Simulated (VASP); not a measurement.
Here is the system:

```
Pt
1.0
    0.00000     2.01609     2.00357
    1.95654     0.00000     2.00357
    1.95654     2.01609     0.00000
Pt
1
Cartesian
  0.00000   0.00000   0.00000
```

Computed with PBE GGA, VASP's PBE PAW potentials (set 64) (plane waves; VASP). Run with 400 eV cut-off, 14×14×14 Γ-centred mesh, first-order Methfessel-Paxton smearing of 0.10 eV, potentials Pt.

Question: Give the stress tensor in GPa (positive for a compressed cell).

Answer: 
```
-1.52   0.00   0.00
 0.00  -4.30   0.00
 0.00   0.00  -3.56
```
The pressure is its mean diagonal, -3.13 GPa.

The compound is Pt in the fcc structure. The cell was not relaxed at this level, and the lattice is strained from cubic to face-centred orthorhombic.
